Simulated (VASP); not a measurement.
# MgTi16 in VASP: single point with r2SCAN

Aim: the single point of MgTi16 with r2SCAN.

All numbers are computed with VASP 6.6.1; they aren't measurements. Logs are shortened: lines on timing, memory, paths and dates and some standing lists are left out, and cuts for length are marked.

### 1 The cell of the first run

The cell holds a slab with vacuum, 17 atoms: a = 5.900 Å, b = 5.900 Å, c = 27.716 Å, α = 90.00°, β = 90.00°, γ = 60.00°.

### 2 Single point, r2SCAN

POSCAR

```
MgTi16
1.0
    5.9000000000      0.0000000000      0.0000000000
    2.9500000000      5.1095498824      0.0000000000
    0.0000000000      0.0000000000     27.7164772852
Ti Mg
16 1
Direct
    0.3333333333      0.3333333333      0.3247165903
    0.0000000000      0.0000000000      0.4092258869
    0.3257830354      0.3369311506      0.4960542540
    0.0033979180     -0.0020369647      0.5733173159
    0.3333333333      0.8333333333      0.3247165903
    0.0000000000      0.5000000000      0.4092258869
    0.3334767144      0.8330465712      0.4932029667
    0.0001576376      0.4996847249      0.5807286662
    0.8333333334      0.3333333333      0.3247165903
    0.5000000000      0.0000000000      0.4092258869
    0.8372858140      0.3369311506      0.4960542540
    0.4986390467     -0.0020369647      0.5733173159
    0.8333333333      0.8333333333      0.3247165903
    0.5000000000      0.5000000000      0.4092258869
    0.8374556985      0.8250886029      0.4959890377
    0.4986233064      0.5027533873      0.5733798086
    0.3324685718     -0.1649371436      0.6586420781
```

INCAR.step1

```
SYSTEM = MgTi16
PREC     = Accurate       ! precision mode
ENCUT    = 520            ! plane-wave cutoff, eV
ISMEAR   = -1             ! smearing method
SIGMA    = 0.1            ! smearing width, eV
LREAL    = Auto         
LASPH    = .True.         ! aspherical terms in the spheres
NELM     = 100            ! most SCF steps
LDIPOL   = .True.       
IDIPOL   = 3            
DIPOL    = 0.5 0.5 0.463
NBANDS   = 111            ! bands
GGA      = PE             ! functional
ALGO     = Normal         ! electronic algorithm
EDIFF    = 1E-4           ! SCF threshold, eV
LWAVE    = .True.         ! write WAVECAR
LCHARG   = .False.        ! write CHGCAR
KPAR     = 4
```

INCAR.step2

```
SYSTEM = MgTi16
PREC     = Accurate       ! precision mode
ENCUT    = 520            ! plane-wave cutoff, eV
EDIFF    = 1E-7           ! SCF threshold, eV
ISMEAR   = -1             ! smearing method
SIGMA    = 0.1            ! smearing width, eV
LREAL    = Auto         
LASPH    = .True.         ! aspherical terms in the spheres
NELM     = 100            ! most SCF steps
ALGO     = Normal         ! electronic algorithm
ISIF     = 2              ! what is computed and relaxed
LWAVE    = .False.        ! write WAVECAR
LCHARG   = .False.        ! write CHGCAR
LDIPOL   = .True.       
IDIPOL   = 3            
DIPOL    = 0.5 0.5 0.463
METAGGA  = R2SCAN         ! meta-GGA
LMIXTAU  = .True.       
NBANDS   = 111            ! bands
ISTART   = 1            
KPAR     = 4
```

KPOINTS

```
Automatic mesh
0
Gamma
  6 6 1
  0 0 0
```

Potentials or basis: VASP PAW PBE potentials, release 64 (Ti_sv, Mg).

The run is started by

```console
$ cat potpaw_PBE.64/Ti_sv/POTCAR potpaw_PBE.64/Mg/POTCAR > POTCAR
$ cp INCAR.step1 INCAR
$ mpirun -np 4 vasp_std > vasp.out
$ cp INCAR.step2 INCAR
$ mpirun -np 4 vasp_std > vasp.out
```

OUTCAR:

```text
SYSTEM = MgTi16
   PREC = Accurate
   ENCUT = 520
   EDIFF = 1E-7
   ISMEAR = -1
   LREAL = Auto
   LASPH = .True.
   NELM = 100
   ISIF = 2
   METAGGA = R2SCAN
   ISTART = 1

 ion  position               nearest neighbor table
   1  0.333  0.333  0.325-   6 2.90  10 2.90  14 2.90
   2  0.000  0.000  0.409-   7 2.88   5 2.90   9 2.90  13 2.90
   3  0.326  0.337  0.496-  12 2.75  16 2.75   8 2.88  15 2.88  11 2.88
   4  0.003  0.998  0.573-  11 2.75  15 2.76   7 2.79  17 2.90
   5  0.333  0.833  0.325-   2 2.90  14 2.90  10 2.90
   6  0.000  0.500  0.409-   1 2.90   9 2.90  13 2.90
   7  0.333  0.833  0.493-   4 2.79  12 2.79  16 2.79  14 2.88  10 2.88   2 2.88
   8  0.000  0.500  0.581-   3 2.88  11 2.88  15 2.88
   9  0.833  0.333  0.325-   6 2.90   2 2.90  14 2.90
  10  0.500  0.000  0.409-   7 2.88  13 2.90   1 2.90   5 2.90
  11  0.837  0.337  0.496-   4 2.75  16 2.75   8 2.88  15 2.88   3 2.88
  12  0.499  0.998  0.573-   3 2.75  15 2.76   7 2.79  17 2.90
  13  0.833  0.833  0.325-  10 2.90   6 2.90   2 2.90
  14  0.500  0.500  0.409-   7 2.88   5 2.90   9 2.90   1 2.90
  15  0.837  0.825  0.496-  12 2.76   4 2.76   8 2.88  11 2.88   3 2.88
  16  0.499  0.503  0.573-  11 2.75   3 2.75   7 2.79  17 2.91
  17  0.332  0.835  0.659-   4 2.90  12 2.90  16 2.91

  LATTYP: Found a hexagonal cell.
 ALAT       =     5.9000000001
 C/A-ratio  =     4.6977080144

  Lattice vectors:

 A1 = (  -2.9500000000,  -5.1095498824,   0.0000000000)
 A2 = (   5.9000000000,   0.0000000000,   0.0000000000)
 A3 = (   0.0000000000,   0.0000000000,  27.7164772852)

Analysis of symmetry for initial positions (statically):
=====================================================================
 Subroutine PRICEL returns:
 Original cell was already a primitive cell.

 Routine SETGRP: Setting up the symmetry group for a
 hexagonal supercell.

 Subroutine GETGRP returns: Found  2 space group operations
 (whereof  1 operations were pure point group operations)
 out of a pool of 24 trial point group operations.

The static configuration has the point symmetry C_1 .
 The point group associated with its full space group is C_1h.

Analysis of symmetry for dynamics (positions and initial velocities):
=====================================================================
 Subroutine PRICEL returns:
 Original cell was already a primitive cell.

 Routine SETGRP: Setting up the symmetry group for a
 hexagonal supercell.

 Subroutine GETGRP returns: Found  2 space group operations
 (whereof  1 operations were pure point group operations)
 out of a pool of 24 trial point group operations.

The dynamic configuration has the point symmetry C_1 .
 The point group associated with its full space group is C_1h.

 Subroutine INISYM returns: Found  2 space group operations
 (whereof  1 operations are pure point group operations),
 and found     1 'primitive' translations

----------------------------------------------------------------------------------------

                                     Primitive cell

  volume of cell :     835.5505

  direct lattice vectors                    reciprocal lattice vectors
     5.900000000  0.000000000  0.000000000     0.169491525 -0.097855978  0.000000000
     2.950000000  5.109549882  0.000000000     0.000000000  0.195711956  0.000000000
     0.000000000  0.000000000 27.716477285     0.000000000  0.000000000  0.036079621

  length of vectors
     5.900000000  5.900000000 27.716477285     0.195711956  0.195711956  0.036079621

  position of ions in fractional coordinates (direct lattice)
     0.333333333  0.333333333  0.324716590
     0.000000000  0.000000000  0.409225887
     0.325783035  0.336931151  0.496054254
     0.003397918  0.997963035  0.573317316
     0.333333333  0.833333333  0.324716590
     0.000000000  0.500000000  0.409225887
[... 9 lines left out ...]
     0.498623306  0.502753387  0.573379809
     0.332468572  0.835062856  0.658642078

  ion indices of the primitive-cell ions
   primitive index   ion index
                 1           1
                 2           2
                 3           3
                 4           4
                 5           5
                 6           6
[... 9 lines left out ...]
                16          16
                17          17

----------------------------------------------------------------------------------------

 KPOINTS: Automatic mesh

Automatic generation of k-mesh.
 Grid dimensions read from file:
 generate k-points for:    6    6    1

 Generating k-lattice:

  Cartesian coordinates                     Fractional coordinates (reciprocal lattice)
     0.028248588 -0.016309330  0.000000000     0.166666667  0.000000000  0.000000000
     0.000000000  0.032618659  0.000000000     0.000000000  0.166666667  0.000000000
     0.000000000  0.000000000  0.036079621     0.000000000  0.000000000  1.000000000

  Length of vectors
     0.032618659  0.032618659  0.036079621

  Shift w.r.t. Gamma in fractional coordinates (k-lattice)
     0.000000000  0.000000000  0.000000000

 Subroutine IBZKPT returns following result:
 ===========================================

 Found     13 irreducible k-points:

 Following reciprocal coordinates:
            Coordinates               Weight
  0.000000  0.000000  0.000000      1.000000
  0.166667 -0.000000  0.000000      4.000000
  0.000000  0.166667  0.000000      2.000000
  0.333333  0.000000  0.000000      4.000000
  0.000000  0.333333  0.000000      2.000000
  0.500000  0.000000  0.000000      2.000000
  0.000000  0.500000  0.000000      1.000000
  0.333333  0.166667  0.000000      2.000000
  0.166667  0.333333  0.000000      4.000000
  0.500000  0.166667  0.000000      4.000000
  0.333333  0.500000  0.000000      4.000000
 -0.166667  0.333333  0.000000      4.000000
 -0.333333  0.333333  0.000000      2.000000
   k-points           NKPTS =     13   k-points in BZ     NKDIM =     13   number of bands    NBANDS=    111
   number of dos      NEDOS =    301   number of ions     NIONS =     17
   total plane-waves  NPLWV = 483840
   dimension x,y,z NGX =    48 NGY =   48 NGZ =  210
   dimension x,y,z NGXF=    96 NGYF=   96 NGZF=  420
   ions per type =              16   1
   NGX,Y,Z   is equivalent  to a cutoff of  13.53, 13.53, 12.60 a.u.
   NGXF,Y,Z  is equivalent  to a cutoff of  27.05, 27.05, 25.19 a.u.
 SYSTEM =  MgTi16
   PREC   = accura    normal or accurate (medium, high low for compatibility)
   ISTART =      1    job   : 0-new  1-cont  2-samecut
   ICHARG =      0    charge: 1-file 2-atom 10-const
   ISPIN  =      1    spin polarized calculation?
   LNONCOLLINEAR =      F non collinear calculations
   LSORBIT =      F    spin-orbit coupling
   LASPH  =      T    aspherical Exc in radial PAW
   ENCUT  =  520.0 eV  38.22 Ry    6.18 a.u.  10.97 10.97 51.53*2*pi/ulx,y,z
   NELM   =    100;   NELMIN=  2; NELMDL=  0     # of ELM steps
   EDIFF  = 0.1E-06   stopping-criterion for ELM
   LREAL  =      T    real-space projection
   EDIFFG = 0.1E-05   stopping-criterion for IOM
   NSW    =      0    number of steps for IOM
   IBRION =     -1    ionic relax: 0-MD 1-quasi-New 2-CG
   NFREE  =      0    steps in history (QN), initial steepest desc. (CG)
   ISIF   =      2    stress and relaxation
   ISYM   =      2    0-nonsym 1-usesym 2-fastsym
   POTIM  = 0.5000    time-step for ionic-motion
   TEBEG  =    0.0;   TEEND  =   0.0 temperature during run
   PSTRESS=    0.0 pullay stress
   NELECT =     194.0000    total number of electrons
   NUPDOWN=      -1.0000    fix difference up-down
   EMIN   =  10.00;   EMAX   =-10.00  energy-range for DOS
   EFERMI =   0.00;   METHOD = LEGACY
   ISMEAR =    -1;   SIGMA  =   0.10  broadening in eV -4-tet -1-fermi 0-gaus
   EFERMI_NEDOS =   21; number of points for ismear=-14 and -15
   IALGO  =     38    algorithm
   IMIX   =      4    mixing-type and parameters
     AMIX     =   0.40;   BMIX     =  1.00
     AMIX_MAG =   1.60;   BMIX_MAG =  1.00
  volume/ion in A,a.u.               =      49.15       331.68
  Fermi-wavevector in a.u.,A,eV,Ry     =   1.006200  1.901443 13.775074  1.012439
  Thomas-Fermi vector in A             =   2.138928
   LORBIT       =      0    0 simple, 1 ext, 2 COOP (PROOUT), +10 PAW based schemes
   METAGGA = R2SCAN    functional components
   LHFCALC =     F    Hartree Fock is set to
   AEXX    =    0.0000 exact exchange contribution
   IVDW    =     0    specifies the selected vdW correction
   LEPSILON=     F    determine dielectric tensor
   LRPA    =     F    only Hartree local field effects (RPA)
 non-spin polarized calculation
  energy-cutoff  :      520.00
  volume of cell :      835.55
 maximum number of plane-waves:     22533
 NGX is ok and might be reduce to    48
   NGX = 21   NGY = 21   NGZ =103

 number of electron     193.9999993 magnetization

 dipolmoment           0.000000      0.000000     -0.249634 electrons x Angstroem

 Free energy of the ion-electron system (eV)
  ---------------------------------------------------
  ext. energy  EPLUGINS =         0.00000000
  ---------------------------------------------------
  free energy    TOTEN  =      -203.65831069 eV

  energy without entropy =     -202.76591898  energy(sigma->0) =     -203.21211483

 E-fermi :   0.4880     XC(G=0):  -5.1582

 val. band max:        0.4879047659   @ k =   0.0000   0.1667   0.0000
 cond. band min:       0.4904717457   @ k =   0.1667  -0.0000   0.0000
 fundamental gap:      0.0025669798
 Fermi energy:         0.4880297214

 k-point     1 :       0.0000    0.0000    0.0000
  band No.  band energies     occupation
      1     -58.9430      2.00000
      2     -58.8828      2.00000
      3     -58.8102      2.00000
      4     -58.8056      2.00000
      5     -58.8055      2.00000
      6     -58.7096      2.00000
[... 101 lines left out ...]
    108       1.4339      0.00016
    109       1.4342      0.00016

 k-point     2 :       0.1667   -0.0000    0.0000
  band No.  band energies     occupation
      1     -58.9423      2.00000
      2     -58.8778      2.00000
      3     -58.8133      2.00000
      4     -58.8076      2.00000
      5     -58.8056      2.00000
      6     -58.7056      2.00000
[... 1224 lines left out ...]
 k-point    13 :      -0.3333    0.3333    0.0000
  band No.  band energies     occupation
      1     -58.9397      2.00000
      2     -58.8390      2.00000
      3     -58.8341      2.00000
      4     -58.8340      2.00000
      5     -58.7975      2.00000
      6     -58.6762      2.00000
[... 101 lines left out ...]
    108       0.9991      0.01199
    109       1.0303      0.00879
 [bands above 109 left out]

------------------------ aborting loop because EDIFF is reached ----------------------------------------

 vacuum level on the upper side and lower side of the slab       (xc-potential included)        -0.737         0.731

  FORCE on cell =-STRESS in cart. coord.  units (eV):
  Direction    XX          YY          ZZ          XY          YZ          ZX
  --------------------------------------------------------------------------------------
  -------------------------------------------------------------------------------------
  Total       -7.7362989     -7.7174196     -6.1525732      0.0000000      0.0124447      0.0000000
  in kB      -14.8344393    -14.7982380    -11.7976277      0.0000000      0.0238628      0.0000000
  external PRESSURE =     -13.8101017 kB  Pullay stress =       0.0000000 kB

 VOLUME and BASIS-vectors are now :
 -----------------------------------------------------------------------------
  energy-cutoff  :      520.00
  volume of cell :      835.55
      direct lattice vectors                 reciprocal lattice vectors
     5.900000000  0.000000000  0.000000000     0.169491525 -0.097855978  0.000000000
     2.950000000  5.109549882  0.000000000     0.000000000  0.195711956  0.000000000
     0.000000000  0.000000000 27.716477285     0.000000000  0.000000000  0.036079621

 POSITION                                       TOTAL-FORCE (eV/Angst)
 -----------------------------------------------------------------------------------
      2.95000      1.70318      9.00000         0.017142     -0.010993      0.604153
      0.00000      0.00000     11.34230        -0.055838      0.031356     -0.655786
      2.91607      1.72157     13.74888        -0.008516      0.002097      0.065606
      2.96404      5.09914     15.89034         0.009436     -0.009410     -0.035327
      4.42500      4.25796      9.00000         0.000000     -0.000332      0.569002
      1.47500      2.55477     11.34230         0.000000     -0.003254     -0.468472
[... 9 lines left out ...]
      4.42500      2.56884     15.89207         0.000000      0.032543     -0.019986
      4.42500      4.26680     18.25524         0.000000     -0.004482     -0.128305
 -----------------------------------------------------------------------------------
    total drift:                                0.000001      0.008947      0.171048

  FREE ENERGIE OF THE ION-ELECTRON SYSTEM (eV)
  ---------------------------------------------------
  free  energy   TOTEN  =      -203.6583106872 eV

  energy  without entropy=     -202.7659189810  energy(sigma->0) =     -203.21211483

 vacuum level on the upper side and lower side of the slab         3.524         5.021
```

It took 76 min on 4 MPI ranks of Intel Xeon 6975P-C (Granite Rapids), shared host; peak memory 1.6 GiB.

What came out:

```yaml
Free_energy: -203.6583 eV
Largest_force: 0.659 eV/Å
Band_gap_on_the_k_mesh: zero (bands 97 and 98 overlap by 0.65 eV)
```

Forces on the atoms (eV/Å):
```
Ti   0.017 -0.011  0.604
Ti  -0.056  0.031 -0.656
Ti  -0.009  0.002  0.066
Ti   0.009 -0.009 -0.035
Ti   0.000  0.000  0.569
Ti   0.000 -0.003 -0.468
Ti   0.000  0.001  0.072
Ti   0.000  0.000 -0.005
Ti  -0.017 -0.011  0.604
Ti   0.056  0.031 -0.656
Ti   0.009  0.002  0.066
Ti  -0.009 -0.009 -0.035
Ti   0.000  0.019  0.603
Ti   0.000 -0.065 -0.654
Ti   0.000 -0.005  0.074
Ti   0.000  0.033 -0.020
Mg   0.000 -0.004 -0.128
```

Caveat: the PAW data sets were made with another functional, which shifts forces and pressure a little.
